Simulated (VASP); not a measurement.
# AsAu16 (Au(111)-c(4x2)-As, fcc site) in VASP: single point with LDA

Aim: the single point of AsAu16 (Au(111)-c(4x2)-As, fcc site) with LDA.

Everything below comes from runs of VASP 6.6.1. Logs are shortened: lines on timing, memory, paths and dates and some standing lists are left out, and cuts for length are marked.

**1. The cell of the first run**

The cell holds a slab with vacuum, 17 atoms: a = 5.770 Å, b = 4.997 Å, c = 26.064 Å, α = 90.00°, β = 90.00°, γ = 90.00°.

**2. Single point, LDA**

File INCAR:

```
SYSTEM = AsAu16
PREC = Accurate ; ENCUT = 520
EDIFF = 1E-7 ; ISMEAR = -1
SIGMA = 0.05 ; LREAL = Auto
LASPH = .TRUE. ; NELM = 60
ALGO = Normal ; ISIF = 2
LWAVE = .FALSE. ; LCHARG = .TRUE.
LDIPOL = .TRUE. ; IDIPOL = 3
DIPOL = 0.5 0.5 0.472 ; LVHAR = .TRUE.
LVACPOTAV = .TRUE. ; NBANDS = 104
KPAR = 4
```

File KPOINTS:

```
Automatic mesh
0
G
  10 12 1
  0 0 0
```

File POSCAR:

```
AsAu16
1.0
    5.7699913345      0.0000000000      0.0000000000
    0.0000000000      4.9969590753      0.0000000000
    0.0000000000      0.0000000000     26.0638151160
Au As
16 1
Direct
    0.0000000000      0.0000000000      0.3261226326
    0.2500000000      0.5000000000      0.3261226326
    0.5000000000      0.0000000000      0.3261226326
    0.7500000000      0.5000000000      0.3261226326
    0.0000000000      0.6666666700      0.4165003876
    0.2500000000      0.1666666700      0.4165003876
    0.5000000000      0.6666666700      0.4165003876
    0.7500000000      0.1666666700      0.4165003876
    0.0033186674      0.3333884936      0.5048902311
    0.2500000000      0.8363059817      0.5049948226
    0.4966813326      0.3333884936      0.5048902311
    0.7500000000      0.8317750086      0.5047474386
   -0.0160560988     -0.0093585958      0.5949577511
    0.2500000000      0.5317689645      0.5962072892
    0.5160560988     -0.0093585958      0.5949577511
    0.7500000000      0.4861668658      0.5927262726
    0.2500000000      0.1696508767      0.6588854158
```

Potentials or basis: VASP PAW LDA potentials, release 64 (Au, As).

The run is started by

```bash
$ cat potpaw_LDA.64/Au/POTCAR potpaw_LDA.64/As/POTCAR > POTCAR
$ mpirun -np 4 vasp_std > vasp.out
```

OUTCAR:

```text
SYSTEM = AsAu16
   PREC = Accurate
   ENCUT = 520
   EDIFF = 1E-7
   ISMEAR = -1
   LREAL = Auto
   LASPH = .TRUE.
   NELM = 60
   ISIF = 2

 ion  position               nearest neighbor table
   1  0.000  0.000  0.326-   5 2.88   3 2.88   3 2.88   2 2.88   2 2.88   4 2.88   4 2.88   8 2.88
                             6 2.88
   2  0.250  0.500  0.326-   6 2.88   4 2.88   4 2.88   3 2.88   1 2.88   3 2.88   1 2.88   7 2.88
                             5 2.88
   3  0.500  0.000  0.326-   7 2.88   1 2.88   1 2.88   2 2.88   2 2.88   4 2.88   4 2.88   8 2.88
                             6 2.88
   4  0.750  0.500  0.326-   8 2.88   2 2.88   2 2.88   1 2.88   1 2.88   3 2.88   3 2.88   5 2.88
                             7 2.88
   5  0.000  0.667  0.417-  12 2.84   9 2.84  10 2.85   1 2.88   7 2.88   7 2.88   6 2.88   6 2.88
                             8 2.88   8 2.88   4 2.88   2 2.88
   6  0.250  0.167  0.417-   9 2.83  11 2.83  10 2.84   2 2.88   8 2.88   8 2.88   7 2.88   5 2.88
                             7 2.88   5 2.88   3 2.88   1 2.88
   7  0.500  0.667  0.417-  12 2.84  11 2.84  10 2.85   3 2.88   5 2.88   5 2.88   6 2.88   6 2.88
                             8 2.88   8 2.88   4 2.88   2 2.88
   8  0.750  0.167  0.417-  12 2.84  11 2.85   9 2.85   4 2.88   6 2.88   6 2.88   5 2.88   5 2.88
                             7 2.88   7 2.88   1 2.88   3 2.88
   9  0.003  0.333  0.505-  16 2.82   6 2.83   5 2.84  11 2.85   8 2.85  10 2.86  12 2.89  10 2.89
                            12 2.90  13 2.91  11 2.92  14 2.95
  10  0.250  0.836  0.505-  14 2.82   6 2.84   7 2.85   5 2.85  11 2.86   9 2.86  12 2.89  12 2.89
                            11 2.89   9 2.89  15 2.91  13 2.91
  11  0.497  0.333  0.505-  16 2.82   6 2.83   7 2.84   9 2.85   8 2.85  10 2.86  12 2.89  10 2.89
                            12 2.90  15 2.91   9 2.92  14 2.95
  12  0.750  0.832  0.505-  13 2.82  15 2.82   5 2.84   7 2.84   8 2.84  16 2.87  10 2.89  10 2.89
                             9 2.89  11 2.89   9 2.90  11 2.90
  13  0.984  0.991  0.595-  17 2.44  15 2.70  14 2.76  16 2.82  12 2.82  16 2.86  10 2.91   9 2.91
                            15 3.07  14 3.11
  14  0.250  0.532  0.596-  17 2.44  15 2.76  13 2.76  10 2.82  16 2.90  16 2.90  11 2.95   9 2.95
                            15 3.11  13 3.11
  15  0.516  0.991  0.595-  17 2.44  13 2.70  14 2.76  16 2.82  12 2.82  16 2.86  10 2.91  11 2.91
                            13 3.07  14 3.11
  16  0.750  0.486  0.593-  13 2.82  15 2.82   9 2.82  11 2.82  13 2.86  15 2.86  12 2.87  14 2.90
                            14 2.90
  17  0.250  0.170  0.659-  13 2.44  15 2.44  14 2.44

  LATTYP: Found a simple orthorhombic cell.
 ALAT       =     4.9969590753
 B/A-ratio  =     1.1547005384
 C/A-ratio  =     5.2159352765

  Lattice vectors:

 A1 = (   0.0000000000,  -4.9969590753,   0.0000000000)
 A2 = (   5.7699913345,   0.0000000000,   0.0000000000)
 A3 = (   0.0000000000,   0.0000000000,  26.0638151160)

Analysis of symmetry for initial positions (statically):
=====================================================================
 Subroutine PRICEL returns:
 Original cell was already a primitive cell.

 Routine SETGRP: Setting up the symmetry group for a
 simple orthorhombic supercell.

 Subroutine GETGRP returns: Found  2 space group operations
 (whereof  1 operations were pure point group operations)
 out of a pool of  8 trial point group operations.

The static configuration has the point symmetry C_1 .
 The point group associated with its full space group is C_1h.

Analysis of symmetry for dynamics (positions and initial velocities):
=====================================================================
 Subroutine PRICEL returns:
 Original cell was already a primitive cell.

 Routine SETGRP: Setting up the symmetry group for a
 simple orthorhombic supercell.

 Subroutine GETGRP returns: Found  2 space group operations
 (whereof  1 operations were pure point group operations)
 out of a pool of  8 trial point group operations.

The dynamic configuration has the point symmetry C_1 .
 The point group associated with its full space group is C_1h.

 Subroutine INISYM returns: Found  2 space group operations
 (whereof  1 operations are pure point group operations),
 and found     1 'primitive' translations

----------------------------------------------------------------------------------------

                                     Primitive cell

  volume of cell :     751.4826

  direct lattice vectors                    reciprocal lattice vectors
     5.769991335  0.000000000  0.000000000     0.173310486  0.000000000  0.000000000
     0.000000000  4.996959075  0.000000000     0.000000000  0.200121711  0.000000000
     0.000000000  0.000000000 26.063815116     0.000000000  0.000000000  0.038367369

[... 64 lines left out ...]
 ===========================================

 Found     42 irreducible k-points:

 Following reciprocal coordinates:
            Coordinates               Weight
  0.000000  0.000000  0.000000      1.000000
  0.100000  0.000000  0.000000      2.000000
  0.200000  0.000000  0.000000      2.000000
  0.300000  0.000000  0.000000      2.000000
  0.400000  0.000000  0.000000      2.000000
  0.500000  0.000000  0.000000      1.000000
[... 16 lines left out ...]
  0.400000  0.250000  0.000000      4.000000
  0.500000  0.250000  0.000000      2.000000
 [... further k-points ...]
   k-points           NKPTS =     42   k-points in BZ     NKDIM =     42   number of bands    NBANDS=    104
   number of dos      NEDOS =    301   number of ions     NIONS =     17
   total plane-waves  NPLWV = 376320
   dimension x,y,z NGX =    48 NGY =   40 NGZ =  196
   dimension x,y,z NGXF=    96 NGYF=   80 NGZF=  392
   ions per type =              16   1
   NGX,Y,Z   is equivalent  to a cutoff of  13.83, 13.31, 12.50 a.u.
   NGXF,Y,Z  is equivalent  to a cutoff of  27.66, 26.62, 25.00 a.u.
 SYSTEM =  AsAu16
   PREC   = accura    normal or accurate (medium, high low for compatibility)
   ISTART =      0    job   : 0-new  1-cont  2-samecut
   ICHARG =      2    charge: 1-file 2-atom 10-const
   ISPIN  =      1    spin polarized calculation?
   LNONCOLLINEAR =      F non collinear calculations
   LSORBIT =      F    spin-orbit coupling
   LASPH  =      T    aspherical Exc in radial PAW
   ENCUT  =  520.0 eV  38.22 Ry    6.18 a.u.  10.73  9.29 48.46*2*pi/ulx,y,z
   NELM   =     60;   NELMIN=  2; NELMDL= -5     # of ELM steps
   EDIFF  = 0.1E-06   stopping-criterion for ELM
   LREAL  =      T    real-space projection
   EDIFFG = 0.1E-05   stopping-criterion for IOM
   NSW    =      0    number of steps for IOM
   IBRION =     -1    ionic relax: 0-MD 1-quasi-New 2-CG
   NFREE  =      0    steps in history (QN), initial steepest desc. (CG)
   ISIF   =      2    stress and relaxation
   ISYM   =      2    0-nonsym 1-usesym 2-fastsym
   POTIM  = 0.5000    time-step for ionic-motion
   TEBEG  =    0.0;   TEEND  =   0.0 temperature during run
   PSTRESS=    0.0 pullay stress
   NELECT =     181.0000    total number of electrons
   NUPDOWN=      -1.0000    fix difference up-down
   EMIN   =  10.00;   EMAX   =-10.00  energy-range for DOS
   EFERMI =   0.00;   METHOD = LEGACY
   ISMEAR =    -1;   SIGMA  =   0.05  broadening in eV -4-tet -1-fermi 0-gaus
   EFERMI_NEDOS =   21; number of points for ismear=-14 and -15
   IALGO  =     38    algorithm
   IMIX   =      4    mixing-type and parameters
     AMIX     =   0.40;   BMIX     =  1.00
     AMIX_MAG =   1.60;   BMIX_MAG =  1.00
  volume/ion in A,a.u.               =      44.20       298.31
  Fermi-wavevector in a.u.,A,eV,Ry     =   1.018579  1.924835 14.116087  1.037503
  Thomas-Fermi vector in A             =   2.152045
   LORBIT       =      0    0 simple, 1 ext, 2 COOP (PROOUT), +10 PAW based schemes
   GGA     = CA    functional components
   LHFCALC =     F    Hartree Fock is set to
   AEXX    =    0.0000 exact exchange contribution
   IVDW    =     0    specifies the selected vdW correction
   LEPSILON=     F    determine dielectric tensor
   LRPA    =     F    only Hartree local field effects (RPA)
 non-spin polarized calculation
  energy-cutoff  :      520.00
  volume of cell :      751.48
 maximum number of plane-waves:     20260
 NGX is ok and might be reduce to    48
   NGX = 21   NGY = 19   NGZ = 97

 dipolmoment           0.000000      0.000000      0.003508 electrons x Angstroem

 number of electron     181.0000017 magnetization

 dipolmoment           0.000000      0.000000     -0.067205 electrons x Angstroem

 Free energy of the ion-electron system (eV)
  ---------------------------------------------------
  ext. energy  EPLUGINS =         0.00000000
  ---------------------------------------------------
  free energy    TOTEN  =       -72.63594642 eV

  energy without entropy =      -72.59378716  energy(sigma->0) =      -72.61486679

 E-fermi :   0.1934     XC(G=0):  -5.6336

 val. band max:        0.1932960313   @ k =   0.0000   0.2500   0.0000
 cond. band min:       0.2152843836   @ k =   0.1000   0.1667   0.0000
 fundamental gap:      0.0219883523
 Fermi energy:         0.1934438763

 k-point     1 :       0.0000    0.0000    0.0000
  band No.  band energies     occupation
      1     -11.3285      2.00000
      2      -9.2772      2.00000
      3      -7.9835      2.00000
      4      -7.1060      2.00000
      5      -7.0072      2.00000
      6      -6.9158      2.00000
[... 2509 lines left out ...]
    101       4.3501      0.00000
    102       4.8584      0.00000

 [... further k-points ...]

 [bands above 102 left out]

------------------------ aborting loop because EDIFF is reached ----------------------------------------

 vacuum level on the upper side and lower side of the slab       (xc-potential included)        -0.276         0.052

  FORCE on cell =-STRESS in cart. coord.  units (eV):
  Direction    XX          YY          ZZ          XY          YZ          ZX
  --------------------------------------------------------------------------------------
  -------------------------------------------------------------------------------------
  Total      -10.6083706    -10.0832650     -0.5270742      0.0000000     -0.0985154      0.0000000
  in kB      -22.6172775    -21.4977410     -1.1237337      0.0000000     -0.2100369      0.0000000
  external PRESSURE =     -15.0795840 kB  Pullay stress =       0.0000000 kB

 VOLUME and BASIS-vectors are now :
 -----------------------------------------------------------------------------
  energy-cutoff  :      520.00
  volume of cell :      751.48
      direct lattice vectors                 reciprocal lattice vectors
     5.769991335  0.000000000  0.000000000     0.173310486  0.000000000  0.000000000
     0.000000000  4.996959075  0.000000000     0.000000000  0.200121711  0.000000000
     0.000000000  0.000000000 26.063815116     0.000000000  0.000000000  0.038367369

 POSITION                                       TOTAL-FORCE (eV/Angst)
 -----------------------------------------------------------------------------------
      0.00000      0.00000      8.50000        -0.017773     -0.023380      0.097151
      1.44250      2.49848      8.50000         0.000000      0.035003      0.100897
      2.88500      0.00000      8.50000         0.017773     -0.023380      0.097151
      4.32749      2.49848      8.50000         0.000000      0.030346      0.092569
      0.00000      3.33131     10.85559        -0.061388      0.006062     -0.122784
      1.44250      0.83283     10.85559         0.000000     -0.023564     -0.192037
[... 9 lines left out ...]
      4.32749      2.42936     15.44871         0.000000      0.013664      0.032477
      1.44250      0.84774     17.17307         0.000000      0.018483      0.090147
 -----------------------------------------------------------------------------------
    total drift:                                0.000000     -0.014155      0.005045

  FREE ENERGIE OF THE ION-ELECTRON SYSTEM (eV)
  ---------------------------------------------------
  free  energy   TOTEN  =       -72.6359464204 eV

  energy  without entropy=      -72.5937871607  energy(sigma->0) =      -72.61486679

 vacuum level on the upper side and lower side of the slab         5.358         5.780
```

Run time: 41 min. Hardware: 4 MPI ranks of Intel Xeon Platinum 8259CL at 2.50GHz (Skylake/Cascade Lake), shared host; peak memory 2 GiB.

What came out:

```yaml
Free_energy: -72.6359 eV
Largest_force: 0.193 eV/Å
Work_function_of_the_upper_face: 5.16 eV
Work_function_of_the_lower_face: 5.59 eV
```

Forces in eV/Å, atoms in the order of the input:
```
Au  -0.018 -0.023  0.097
Au   0.000  0.035  0.101
Au   0.018 -0.023  0.097
Au   0.000  0.030  0.093
Au  -0.061  0.006 -0.123
Au   0.000 -0.024 -0.192
Au   0.061  0.006 -0.123
Au   0.000  0.015 -0.053
Au   0.000 -0.002  0.002
Au   0.000  0.001  0.002
Au   0.000 -0.002  0.002
Au   0.000 -0.009  0.004
Au  -0.019 -0.027 -0.025
Au   0.000  0.012  0.020
Au   0.019 -0.027 -0.025
Au   0.000  0.014  0.032
As   0.000  0.018  0.090
```

Levels at points of the mesh, in eV from the Fermi level:
| k point | band 86 | band 87 | band 88 | band 89 | band 90 | band 91 | band 92 | band 93 | band 94 | band 95 |
| --- | --- | --- | --- | --- | --- | --- | --- | --- | --- | --- |
| (0.00, 0.00, 0.00) | -0.64 | -0.62 | -0.31 | 0.00 | 0.07 | 0.24 | 0.42 | 0.75 | 0.95 | 1.04 |
| (0.50, 0.00, 0.00) | -1.76 | -1.45 | -0.48 | -0.20 | 0.46 | 1.32 | 1.83 | 2.18 | 2.27 | 2.30 |
| (0.00, 0.50, 0.00) | -1.45 | -1.30 | -0.71 | -0.61 | -0.12 | 0.34 | 0.34 | 0.78 | 0.97 | 1.03 |
| (0.50, 0.50, 0.00) | -1.79 | -1.72 | -1.70 | -1.66 | -1.11 | -0.94 | -0.56 | -0.46 | 0.62 | 0.74 |

Caveat: spin-orbit coupling is left out, which moves the levels of the heavy elements.
